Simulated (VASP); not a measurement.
Energy against volume of Mg2Sn (antifluorite). Computed with optB86b-vdW, VASP's PBE PAW potentials (set 64) (plane waves; VASP). Settings: 520 eV cut-off, 8×8×8 Γ-centred mesh, first-order Methfessel-Paxton smearing of 0.10 eV, potentials Mg Sn_d.

```csv
V (Å³/atom),E (eV/atom)
24.990,-0.51036
25.763,-0.51355
26.536,-0.51050
27.309,-0.50213
```

Q: Fit these four points and predict the energy of the run at 24.217 Å³/atom.

A: A cubic in V^(−2/3), the third-order Birch-Murnaghan form, passes through the four points with V0 = 25.75 Å³/atom and B0 = 43 GPa, and gives -0.4998 eV/atom there. The run gave -0.4998 eV/atom, +0.0 meV/atom from the fit; all five points give B0 = 43 GPa.

The compound is Mg2Sn in the antifluorite structure. It was relaxed first.
